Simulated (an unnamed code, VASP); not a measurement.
**Cross-check of Hf3C2O2 between VASP and the unnamed code**

Wanted: the spread between two codes on one cell, functional and k mesh. Of the first pair: The structure shown is the start of the unnamed-code relaxation below; VASP solves that cell, so the two are compared at the walk's first step.

Main program and level: unnamed code; plane waves, with VASP 6.6.1 beside it; PBE.

### 1. Starting point

The cell holds 7 atoms: 2 O, 3 Hf and 2 C. Its edges and angles: a = 3.250 Å, b = 3.250 Å, c = 21.700 Å, α = 90.0°, β = 90.0°, γ = 120.0°. It derives from Hf3C2. Kind MXene sheet; termination O; lattice typed, then relaxed in the plane. Vacuum lies along c.

### 2. The unnamed code: relaxation, PBE

The unnamed code runs on its default PAW (the set named soft_2) files.

The two programs are compared at the cell with which this relaxation starts, whose forces are those of its first step.

Contents of input.yaml:

```yaml
crystal:
  lattice:
    - [3.25, 0.0, 0.0]
    - [-1.625, 2.8145825623, 0.0]
    - [0.0, 0.0, 21.7]
  atoms:
    - { symbol: O, position: [0.666666667, 0.333333333, 0.65437788] }
    - { symbol: Hf, position: [0.333333333, 0.666666667, 0.610599078] }
    - { symbol: C, position: [0.0, 0.0, 0.555299539] }
    - { symbol: Hf, position: [0.666666667, 0.333333333, 0.5] }
    - { symbol: C, position: [0.333333333, 0.666666667, 0.444700461] }
    - { symbol: Hf, position: [0.0, 0.0, 0.389400922] }
    - { symbol: O, position: [0.666666667, 0.333333333, 0.34562212] }
kpoints:
  mp_grid: { grid: [12, 12, 1] }
scf:
  occupations: { method: fermi_dirac, width: 0.05 }
  n_extra_bands: 8
hamiltonian:
  xc: pbe
  pseudopotentials: { kind: paw }
output:
  forces: true
  write_potential: true
  volumetric_format: []
relax:
  f_tol: 0.03
  max_steps: 45
  cell: { fix: [c, alpha, beta] }
```

Started as:

```bash
$ dft run input.yaml --threads 4 --pin off --max-ram 12288MiB --backend cpu --events-out ev --progress --plain --runs-dir out
```

Numbers of over 12 decimals in the logs are rounded to 6 here.

What it wrote:

```text
scf.n_extra_bands = 8 over 49 filled bands (N_el = 98.0): the run solves 57 bands
Engine: dft, aarch64-unknown-linux-gnu
Pseudopotentials: kind: paw
Pseudopotential: O, paw, valence charge 6, recommended cutoff 420 eV (normal), O.paw
Pseudopotential: Hf, paw, valence charge 26, recommended cutoff 420 eV (normal), Hf.paw
Pseudopotential: C, paw, valence charge 4, recommended cutoff 420 eV (normal), C.paw
Functional definition: PBE
  parameter kappa = 0.804
  parameter beta = 0.066725
  exchange = pbe_x(kappa = kappa, mu = beta*pi^2/3)
  correlation = pbe_c(beta = beta)
Crystal: 7 atoms, lattice volume = 198.498 Å³
Basis set: ecut = 420 eV, 3949 PW (Γ), exchange–correlation on 48×48×300 points (8 copies of the dense FFT grid, shifted against one another)
Bands: 57, of which v1, the nominal top of the filled ones, is band 49 counted from 1 (48 counted from 0)
Symmetry: 12 space group operations
Space group: P-3m1 (ITA 164), of the structure as read, at distance tolerance 5.8e-5 Å
k-points: 19 of 144
Non-local potential: O, projectors of the file, l = 0: 2, l = 1: 2, l = 2: 1
Non-local potential: Hf, projectors of the file, l = 0: 3, l = 1: 2, l = 2: 2, l = 3: 3
Non-local potential: C, projectors of the file, l = 0: 2, l = 1: 2, l = 2: 1
PAW form: soft (Blöchl's): semilocal exchange-correlation on the pseudo side does not see the compensation charge
PAW one-centre angular grid: O, 110 points (default); XC on 64 Gauss nodes
PAW one-centre angular grid: Hf, 590 points (default); XC on 64 Gauss nodes
PAW one-centre angular grid: C, 110 points (default); XC on 64 Gauss nodes
Initial density: superposition of atomic densities (neutral atoms: chi_scale 0, normalization atom), corrected by the library's trained network
Initial wavefunctions: pseudopotential atomic-orbital guess
Functional: x = pbe(κ = 0.804, μ = 0.219515), c = pbe(β = 0.066725)
SCF iter   1: F=—  HF=-48807.477162 eV  |F-HF|=—  |Δ(HF+E_count)|=         —  Δρ=4.54e-3  dr2=7.95e-2  ethr=1.77e-3  ⟨swp⟩=7.1  Hψ=4466  notcnv=0  defer=23
preconditioner: auto → LDOS  [metal: Δε(μ)=0.107 eV  Ē_g=17.092 eV  σ=0.050 eV  W_gap=0.43  n_scr=58 (ndim 8)  ℏωp=25.3 eV  f_vac=0.594  D(μ)=0.80/eV (n_scr^D=4)  β→1.0]
SCF iter   2: F=—  HF=-48807.481906 eV  |F-HF|=—  |Δ(HF+E_count)|=   4.74e-3  Δρ=4.01e-3  dr2=4.90e-2  ethr=8.11e-5  ⟨swp⟩=3.2  Hψ=2433  notcnv=0  defer=42
SCF iter   3: F=—  HF=-48807.471324 eV  |F-HF|=—  |Δ(HF+E_count)|=   1.06e-2  Δρ=5.31e-4  dr2=7.90e-4  ethr=5.00e-5  ⟨swp⟩=2.1  Hψ=1853  notcnv=0  defer=42
SCF iter   4: F=—  HF=-48807.471110 eV  |F-HF|=—  |Δ(HF+E_count)|=   2.14e-4  Δρ=1.53e-4  dr2=6.61e-5  ethr=8.06e-7  ⟨swp⟩=2.9  Hψ=2493  notcnv=0  defer=42
SCF iter   5: F=—  HF=-48807.470930 eV  |F-HF|=—  |Δ(HF+E_count)|=   1.79e-4  Δρ=4.79e-5  dr2=2.03e-6  ethr=6.75e-8  ⟨swp⟩=2.1  Hψ=1974  notcnv=0  defer=42
SCF iter   6: F=—  HF=-48807.470938 eV  |F-HF|=—  |Δ(HF+E_count)|=   7.52e-6  Δρ=1.31e-5  dr2=2.49e-7  ethr=2.07e-9  ⟨swp⟩=2.9  Hψ=2538  notcnv=0  defer=42
SCF iter   7: F=-48807.470939 eV  HF=-48807.470939 eV  |F-HF|=4.37e-8  |Δ(HF+E_count)|=   1.14e-6  Δρ=3.45e-6  dr2=1.20e-8  ethr=1.02e-10  ⟨swp⟩=13.8  Hψ=11874  notcnv=0
SCF 1 converged in 7 iterations: F = -48807.470939 eV  dr2 = 1.20e-8
  greatest PAW one-centre occupation: 0.999 electrons in one spin orbital (limit 2), on the Hf atom at site 5 (counted from 0), in its partial waves of l = 0
relax step   1: F+E_penalty+E_count = -48807.47093899 eV  Δ(F+E_penalty+E_count) = +0.000e0 eV  max|allowed force component| = 4.217e0 eV/Å  Δτ_max = 0.0000 Å  P = +11.003 GPa  Ω = 198.498 Å³  fix = [c, alpha, beta]  reactions: c +17.930 GPa  (7 SCF iters, dr2 threshold 1.00e-7 eV, accepted)
Crystal: 7 atoms, lattice volume = 203.837 Å³
Basis set: ecut = 420 eV, 4033 PW (Γ), exchange–correlation on 48×48×300 points (8 copies of the dense FFT grid, shifted against one another)
Initial density: handed on by an earlier stage of this run
Initial wavefunctions: those handed on with the density
iter 1 solved again at ethr=2.77e-4 eV; its pass at ethr=3.10e-3 eV (dr2=2.71e-1 eV) is discarded
SCF iter   1: F=—  HF=-48808.667607 eV  |F-HF|=—  |Δ(HF+E_count)|=         —  Δρ=1.39e-2  dr2=2.74e-1  ethr=2.77e-4  ⟨swp⟩=2.2  Hψ=6060  notcnv=0
preconditioner: auto → LDOS  [insulator: Δε(μ)=0.265 eV  Ē_g=17.035 eV  σ=0.050 eV  W_gap=0.60  n_scr=58 (ndim 8)  ℏωp=24.9 eV  f_vac=0.577  D(μ)=0.43/eV (n_scr^D=4)  ε∞_Penn≈3.1  β→1.0]
SCF iter   2: F=—  HF=-48808.699931 eV  |F-HF|=—  |Δ(HF+E_count)|=   3.23e-2  Δρ=1.13e-2  dr2=3.83e-1  ethr=2.77e-4  ⟨swp⟩=3.9  Hψ=2115  notcnv=0
SCF iter   3: F=—  HF=-48808.640063 eV  |F-HF|=—  |Δ(HF+E_count)|=   5.99e-2  Δρ=4.45e-3  dr2=1.06e-1  ethr=2.77e-4  ⟨swp⟩=3.6  Hψ=1803  notcnv=0  defer=31
SCF iter   4: F=—  HF=-48808.625959 eV  |F-HF|=—  |Δ(HF+E_count)|=   1.41e-2  Δρ=1.59e-3  dr2=5.79e-3  ethr=1.08e-4  ⟨swp⟩=2.4  Hψ=1503  notcnv=0  defer=31
[...]
SCF iter   1: F=—  HF=-48808.936352 eV  |F-HF|=—  |Δ(HF+E_count)|=         —  Δρ=8.54e-5  dr2=1.77e-6  ethr=5.26e-7  ⟨swp⟩=4.1  Hψ=7734  notcnv=0
SCF iter   2: F=—  HF=-48808.936651 eV  |F-HF|=—  |Δ(HF+E_count)|=   2.99e-4  Δρ=4.33e-5  dr2=3.18e-6  ethr=1.81e-9  ⟨swp⟩=3.6  Hψ=2987  notcnv=0
SCF iter   3: F=—  HF=-48808.936649 eV  |F-HF|=—  |Δ(HF+E_count)|=   1.41e-6  Δρ=1.64e-5  dr2=6.81e-7  ethr=1.81e-9  ⟨swp⟩=2.1  Hψ=2027  notcnv=0
SCF iter   4: F=—  HF=-48808.936649 eV  |F-HF|=—  |Δ(HF+E_count)|=   1.81e-7  Δρ=3.19e-6  dr2=3.40e-8  ethr=6.95e-10  ⟨swp⟩=2.0  Hψ=1917  notcnv=0
SCF iter   5: F=—  HF=-48808.936649 eV  |F-HF|=—  |Δ(HF+E_count)|=   3.80e-8  Δρ=7.46e-7  dr2=1.06e-9  ethr=3.47e-11  ⟨swp⟩=3.1  Hψ=2181  notcnv=0
SCF iter   6: F=—  HF=-48808.936649 eV  |F-HF|=—  |Δ(HF+E_count)|=   4.99e-8  Δρ=2.42e-7  dr2=5.99e-11  ethr=1.00e-12  ⟨swp⟩=11.6  Hψ=9868  notcnv=0
SCF iter   7: F=-48808.936649 eV  HF=-48808.936649 eV  |F-HF|=2.91e-10  |Δ(HF+E_count)|=   1.58e-8  Δρ=6.06e-8  dr2=4.86e-12  ethr=1.00e-12  ⟨swp⟩=8.3  Hψ=6825  notcnv=0
SCF 8 converged in 7 iterations: F = -48808.936649 eV  dr2 = 4.86e-12
relax step   8: F+E_penalty+E_count = -48808.93664931 eV  Δ(F+E_penalty+E_count) = -4.290e-3 eV  max|allowed force component| = 2.398e-3 eV/Å  Δτ_max = 0.0000 Å  P = +0.016 GPa  Ω = 201.677 Å³  fix = [c, alpha, beta]  reactions: c -0.003 GPa  stress off target by 2.50e-2 GPa on what of the cell is left free  SCF on the basis re-selected at this cell (its energy is not comparable with the rows above)  (7 SCF iters)
basis re-selected at this cell: Δ(F+E_penalty+E_count) = -4.290e-3 eV, ΔP = +0.017 GPa vs the last step (what re-selecting the basis moved, of the pressure what is left beyond the Pulay correction that the steps carried, after the strain that the cell walked since its last selection, with what the two solves' SCF thresholds leave and, on support functions, any second-order correction that the steps lacked; it is no m [...]
WARN: The output density's exchange-correlation potential varies sharply where the density is thin. Do not read a vacuum level from v_tot or v_xc, or from such a field of the output density. On a cell that repeats whose density bears no net charge and no dipole along the vacuum's axis use v_es (v_loc + v_h of the components); under efield.dipole_correction with no amplitude use v_es + v_field, which holds any externa [...]
SCF converged after 7 iterations
Free energy (F): -48808.936649 eV
Harris-Foulkes:  -48808.936649 eV  (|F-HF|=2.91e-10)
Internal energy: -48808.930885 eV  (E = F + TS)
E sigma→0 (E₀):  -48808.933767 eV
Entropy (-TS):   -0.005765 eV (-0.824 meV/atom)
Fermi energy:    4.859967 eV
--- Per-component energies (eV) ---
  E_band       = -1129.045876
  E_kinetic    = 1792.152757
  E_local      = -142405.653366  (includes V_loc(G=0)·N_el)
  E_nonlocal   = -3581.234080
  E_hartree    = 69993.127414
  E_xc         = -1144.629153
  E_vxc        = -1107.215968  (∫ρ·V_xc dr)
  E_paw        = -21296.296635  (= ΣΔE_a)
  E_vpaw       = 4186.644827  (= ΣTr[D̂ρ^β])
  E_aug_tail   = 0.004902  (compensation charges beyond the density's cutoff)
  E_ewald      = 47833.597275
  E_smearing   = -0.005765  (= −TS)
  E_closure    = 0.000000  (closes the sum)
  Σ components = -48808.936649   (vs F -48808.936649, Δ=0.00e0)
--- Forces (eV/Å), atoms counted from 1 ---
  atom   1  O      0.00000000    -0.00000000     0.00069796
  atom   2  Hf     0.00000000    -0.00000000    -0.00239834
  atom   3  C     -0.00000000    -0.00000000     0.00213916
  atom   4  Hf     0.00000000     0.00000000     0.00000000
  atom   5  C      0.00000000     0.00000000    -0.00213916
  atom   6  Hf     0.00000000     0.00000000     0.00239834
  atom   7  O     -0.00000000     0.00000000    -0.00069796
  max |Σ_I F_I| component: 3.70e-17 eV/Å
--- Stress (GPa, compression-positive) ---
        0.024983      -0.000000      -0.000000
        0.000000       0.024983       0.000000
       -0.000000       0.000000      -0.002874
  P = ⅓ Tr σ = 0.0157 GPa (0.157 kbar)
--- Band table (eV; the first three rows and the last of 19) ---
  k-point 0: bands = [... 45 lower, 3.0196, 4.1911, 5.1387, 5.1387, 6.6962, 6.6962, 6.7195, 7.6438, ... 4 higher]
  k-point 1: bands = [... 45 lower, 3.0211, 4.3061, 4.4118, 4.7846, 6.4316, 7.0331, 7.1260, 7.7502, ... 4 higher]
  k-point 2: bands = [... 45 lower, 2.9967, 3.2472, 4.1399, 4.2634, 5.9356, 7.4280, 7.4614, 7.8784, ... 4 higher]
  k-point 18: bands = [... 45 lower, 1.7261, 2.3647, 2.3647, 2.5924, 7.6150, 7.6150, 8.3246, 8.3246, ... 4 higher]
--- Relaxed structure (7 steps of the walk, 7 accepted, 1 SCFs on fresh bases) ---
  F+E_penalty+E_count = -48808.93664931 eV   max|allowed force component| = 2.398e-3 eV/Å   (the final SCF, on the basis selected at the relaxed cell)
  cell:  # Å, volume = 201.6770 Å³
    - [3.275917, 0, 0]
    - [-1.637959, 2.837028, 0]
    - [0, 0, 21.7]
  atoms:
    - { symbol: O, position: [0.666667, 0.333333, 0.669144] }
    - { symbol: Hf, position: [0.333333, 0.666667, 0.625939] }
    - { symbol: C, position: [1.3073451412698987e-17, -2.7098487106452197e-17, 0.562235] }
    - { symbol: Hf, position: [0.666667, 0.333333, 0.500000] }
    - { symbol: C, position: [0.333333, 0.666667, 0.437765] }
    - { symbol: Hf, position: [9.895665306707772e-18, -3.3454059318434627e-17, 0.374061] }
    - { symbol: O, position: [0.666667, 0.333333, 0.330856] }
```

Elapsed: 26 s, on 4 threads of Arm Neoverse V1, shared host; peak memory 0.85 GiB.

The column dr2 measures how far the density is from self-consistency, as an energy; F and HF (Harris–Foulkes) agree once it is small.

### 3. VASP: single point, PBE, start cell, pair 1

The same cell, functional, mesh and smearing now go to VASP, with its own data sets.

Lines of VASP's logs that name or quote its potential files are left out.

Contents of INCAR:

```
SYSTEM = Hf3C2O2
PREC = Accurate
ENCUT = 520
EDIFF = 1E-06
NELM = 120
ISMEAR = -1
SIGMA = 0.05
LREAL = .FALSE.
ALGO = Normal
GGA = PE
NBANDS = 32
LASPH = .TRUE.
LORBIT = 11
LWAVE = .FALSE.
LCHARG = .FALSE.
ISIF = 2
GGA_COMPAT = .FALSE.
KPAR = 2
```

Contents of POSCAR:

```
Hf3C2O2
1.0
    3.2500000000      0.0000000000      0.0000000000
   -1.6250000000      2.8145830000      0.0000000000
    0.0000000000      0.0000000000     21.7000000000
O Hf C
2 3 2
Direct
    0.6666666075      0.3333332149      0.6543778802
    0.6666666075      0.3333332149      0.3456221198
    0.3333332149      0.6666664298      0.6105990783
    0.6666666075      0.3333332149      0.5000000000
    0.0000000000      0.0000000000      0.3894009217
    0.0000000000      0.0000000000      0.5552995392
    0.3333332149      0.6666664298      0.4447004608
```

Contents of KPOINTS:

```
Automatic mesh
0
Gamma
12 12 1
0 0 0
```

The projector-augmented-wave data sets are O, Hf_pv and C (PBE family, release 64).

Started as:

```bash
$ mpirun -np 2 vasp_std
```

What it wrote:

```text
[banner, memory and clock lines left out]
running    2 mpi-ranks, on    1 nodes
 distrk:  each k-point on    1 cores,    2 groups
 distr:  one band on    1 cores,    1 groups

 POSCAR found type information on POSCAR O HfC
 POSCAR found :  3 types and       7 ions
 LDA part: xc-table for (Slater+PW92), standard interpolation
 POSCAR, INCAR and KPOINTS ok, starting setup
 FFT: planning ... GRIDC
 FFT: planning ... GRID_SOFT
 FFT: planning ... GRID
 WAVECAR not read
 entering main loop
       N       E                     dE             d eps       ncg     rms          rms(c)
DAV:   1     0.332464529156E+03    0.33246E+03   -0.27163E+04  1416   0.137E+03
DAV:   2    -0.537548031227E+02   -0.38622E+03   -0.37587E+03  1560   0.353E+02
DAV:   3    -0.817676935559E+02   -0.28013E+02   -0.27638E+02  1464   0.840E+01
DAV:   4    -0.825571249065E+02   -0.78943E+00   -0.78780E+00  1608   0.153E+01
DAV:   5    -0.825759232636E+02   -0.18798E-01   -0.18793E-01  1496   0.229E+00    0.116E+02
DAV:   6    -0.706533098652E+02    0.11923E+02   -0.60129E+01  1384   0.346E+01    0.855E+01
DAV:   7    -0.718621758867E+02   -0.12089E+01   -0.18444E+01  1544   0.315E+01    0.101E+01
DAV:   8    -0.701122617719E+02    0.17499E+01   -0.92438E+00  1480   0.178E+01    0.566E+00
DAV:   9    -0.701993641628E+02   -0.87102E-01   -0.10661E+00  1520   0.521E+00    0.534E+00
DAV:  10    -0.701735172756E+02    0.25847E-01   -0.16376E-01  1512   0.254E+00    0.122E+00
DAV:  11    -0.701733052226E+02    0.21205E-03   -0.25776E-02  1528   0.957E-01    0.665E-01
DAV:  12    -0.701727698288E+02    0.53539E-03   -0.50767E-03  1584   0.510E-01    0.201E-01
DAV:  13    -0.701728576004E+02   -0.87772E-04   -0.11444E-03  1528   0.196E-01    0.330E-01
DAV:  14    -0.701734840530E+02   -0.62645E-03   -0.37992E-04  1504   0.855E-02    0.108E-01
[...]
DAV:  18    -0.701743951965E+02   -0.76817E-04   -0.13975E-05  1472   0.187E-02    0.983E-03
DAV:  19    -0.701744101198E+02   -0.14923E-04   -0.30262E-06  1288   0.663E-03    0.617E-03
DAV:  20    -0.701744405145E+02   -0.30395E-04   -0.17839E-06  1104   0.485E-03    0.179E-02
DAV:  21    -0.701744712539E+02   -0.30739E-04   -0.10818E-06  1056   0.415E-03    0.248E-03
DAV:  22    -0.701744948500E+02   -0.23596E-04   -0.17418E-06  1152   0.489E-03    0.607E-03
DAV:  23    -0.701745014616E+02   -0.66116E-05   -0.23923E-07  1056   0.263E-03    0.235E-03
DAV:  24    -0.701745037405E+02   -0.22790E-05   -0.12275E-07  1008   0.123E-03    0.112E-03
DAV:  25    -0.701745038541E+02   -0.11352E-06   -0.17696E-08   912   0.549E-04
   1 F= -.70174504E+02 E0= -.70171134E+02  d E =-.674028E-02
```

Parts of OUTCAR (step 3):

```text
ion  position               nearest neighbor table
   1  0.667  0.333  0.654-   3 2.10   3 2.10   3 2.10
   2  0.667  0.333  0.346-   5 2.10   5 2.10   5 2.10
   3  0.333  0.667  0.611-   1 2.10   1 2.10   1 2.10   6 2.23   6 2.23   6 2.23   4 3.05   4 3.05
                             4 3.05
   4  0.667  0.333  0.500-   7 2.23   6 2.23   7 2.23   6 2.23   7 2.23   6 2.23   3 3.05   5 3.05
                             5 3.05   3 3.05   3 3.05   5 3.05
   5  0.000  0.000  0.389-   2 2.10   2 2.10   2 2.10   7 2.23   7 2.23   7 2.23   4 3.05   4 3.05
                             4 3.05
   6  0.000  0.000  0.555-   3 2.23   4 2.23   4 2.23   3 2.23   3 2.23   4 2.23
   7  0.333  0.667  0.445-   5 2.23   4 2.23   4 2.23   5 2.23   5 2.23   4 2.23

  LATTYP: Found a hexagonal cell.
 ALAT       =     3.2500000000
 C/A-ratio  =     6.6769230769

 Subroutine GETGRP returns: Found 12 space group operations
 (whereof  6 operations were pure point group operations)

The static configuration has the point symmetry C_3v.
 The point group associated with its full space group is D_3d.

 Found     19 irreducible k-points:

   k-points           NKPTS =     19   k-points in BZ     NKDIM =     19   number of bands    NBANDS=     32

   dimension x,y,z NGX =    24 NGY =   24 NGZ =  162
   dimension x,y,z NGXF=    48 NGYF=   48 NGZF=  324

   ENCUT  =  520.0 eV  38.22 Ry    6.18 a.u.   6.04  6.04 40.35*2*pi/ulx,y,z

   NELECT =      50.0000    total number of electrons

 k-points in reciprocal lattice and weights: Automatic mesh
   0.00000000  0.00000000  0.00000000       0.007
   0.08333333  0.00000000  0.00000000       0.042
   0.16666667  0.00000000  0.00000000       0.042
   0.25000000 -0.00000000  0.00000000       0.042
   0.33333333  0.00000000  0.00000000       0.042
   0.41666667  0.00000000  0.00000000       0.042
   0.50000000 -0.00000000  0.00000000       0.021
   0.08333333  0.08333333  0.00000000       0.042
   0.16666667  0.08333333  0.00000000       0.083
[...]
0.33333333  0.25000000  0.00000000       0.083
   0.33333333  0.33333333  0.00000000       0.014

 average (electrostatic) potential at core
       1 -76.3110       2 -76.3110       3 -42.8207       4 -42.0148       5 -42.8207
       6 -54.3006       7 -54.3006

 E-fermi :  -1.2317

 k-point     1 :       0.0000    0.0000    0.0000
  band No.  band energies     occupation
    ...
     21      -3.5763      2.00000
     22      -3.5763      2.00000
     23      -1.3967      1.92885
     24      -1.2222      0.90571
     25      -1.2222      0.90569
     26       0.1591      0.00000
     27       0.1591      0.00000
     28       1.2654      0.00000
     29       1.9189      0.00000
     30       1.9189      0.00000
    ...

 k-point     2 :       0.0833    0.0000    0.0000
  band No.  band energies     occupation
    ...
     21      -3.5933      2.00000
     22      -3.5775      2.00000
     23      -1.9482      2.00000
     24      -1.6353      1.99938
     25      -1.3252      1.73292
     26       0.2175      0.00000
     27       0.6054      0.00000
     28       1.2367      0.00000
     29       2.0867      0.00000
     30       2.1724      0.00000
    ...

 k-point     3 :       0.1667    0.0000    0.0000
  band No.  band energies     occupation
    ...
     21      -3.6101      2.00000
     22      -3.5212      2.00000
     23      -2.8536      2.00000
     24      -2.1937      2.00000
     25      -1.5504      1.99660
     26      -0.2351      0.00000
     27       1.2555      0.00000
     28       1.6793      0.00000
     29       2.2094      0.00000
     30       2.6640      0.00000
    ...

  Total        8.6034268      8.6034295     21.5957638      0.0000000      0.0000000     -0.0000000
  in kB       69.4424279     69.4424495    174.3098765      0.0000000      0.0000000     -0.0000000
  external PRESSURE =     104.3982513 kB  Pullay stress =       0.0000000 kB

  energy-cutoff  :      520.00
  volume of cell :      198.50
      direct lattice vectors                 reciprocal lattice vectors
     3.250000000  0.000000000  0.000000000     0.307692308  0.177646209  0.000000000
    -1.625000000  2.814583000  0.000000000     0.000000000  0.355292418  0.000000000
     0.000000000  0.000000000 21.700000000     0.000000000  0.000000000  0.046082949

 POSITION                                       TOTAL-FORCE (eV/Angst)
 -----------------------------------------------------------------------------------
      1.62500      0.93819     14.20000         0.000000      0.000000      0.198090
      1.62500      0.93819      7.50000         0.000000      0.000000     -0.198090
      0.00000      1.87639     13.25000        -0.000000      0.000000      4.362838
      1.62500      0.93819     10.85000        -0.000000      0.000000     -0.000000
      0.00000      0.00000      8.45000        -0.000000     -0.000000     -4.362838
      0.00000      0.00000     12.05000        -0.000000     -0.000000     -0.255328
      0.00000      1.87639      9.65000         0.000000      0.000000      0.255328
 -----------------------------------------------------------------------------------
    total drift:                               -0.000000      0.001061      0.000077

  FREE ENERGIE OF THE ION-ELECTRON SYSTEM (eV)
  ---------------------------------------------------
  free  energy   TOTEN  =       -70.1745038541 eV

  energy  without entropy=      -70.1677635745  energy(sigma->0) =      -70.17113371

 total charge
# of ion       s       p       d       tot
------------------------------------------
    1        1.570   3.479   0.000   5.049
    2        1.570   3.479   0.000   5.049
    3        0.339   6.735   1.689   8.763
    4        0.357   6.819   1.882   9.058
    5        0.339   6.735   1.689   8.763
    6        0.888   1.631   0.000   2.519
    7        0.888   1.631   0.000   2.519
--------------------------------------------------
tot          5.951  30.509   5.260  41.720

[... 3 further parts left out ...]
```

Harder data sets than Hf_pv exist (the GW ones), and pressures, volumes and forces can shift noticeably with them.

[end of part 1 of 2]

[Lines on the potential files, build, host, timing and source positions are cut from VASP's logs without a mark.]

[Logs are printed without paths, hosts, clocks, repeated set-up lines and the standing remarks that a program may print on its own settings, such as how far it seeks lower states.]

[Hosts, paths, dates, database ids (printed as entryN), source tags and the programs' standing remarks are cut or masked in the printed files.]

[VASP runs that did not converge can be left out without a line of their own.]
